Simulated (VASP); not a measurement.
Data:

```
CdF2
1.0
    0.00000     2.69500     2.69500
    2.69500     0.00000     2.69500
    2.69500     2.69500     0.00000
Cd F
1 2
Direct
  0.98701   0.01299   0.03154
  0.25000   0.25000   0.25000
  0.75000   0.75000   0.75000
```

Calculation: PBE GGA, VASP's PBE PAW potentials (set 64) (plane waves; VASP). Settings: 520 eV cut-off, 6×6×6 Γ-centred mesh, Gaussian smearing of 0.050 eV, potentials Cd F.

### Question
The ions are relaxed. Predict the relaxed structure.

### Answer

```
CdF2
1.0
    0.00000     2.69500     2.69500
    2.69500     0.00000     2.69500
    2.69500     2.69500     0.00000
Cd F
1 2
Direct
  0.99585   0.00415   0.01059
  0.24564   0.25448   0.26042
  0.74552   0.75436   0.76053
```
Space group Fm-3m (225), at a tolerance of 0.03 Å.

### Question
How much energy does the relaxation gain?

### Answer
The energy (σ→0) changes by -16.8 meV/atom, in 6 ionic steps.

The compound is CdF2 in the fluorite structure. In the starting cell atoms are displaced from their ideal sites. This run relaxes the ions in a fixed cell. Symmetry was kept, so distortions that lower it aren't found.
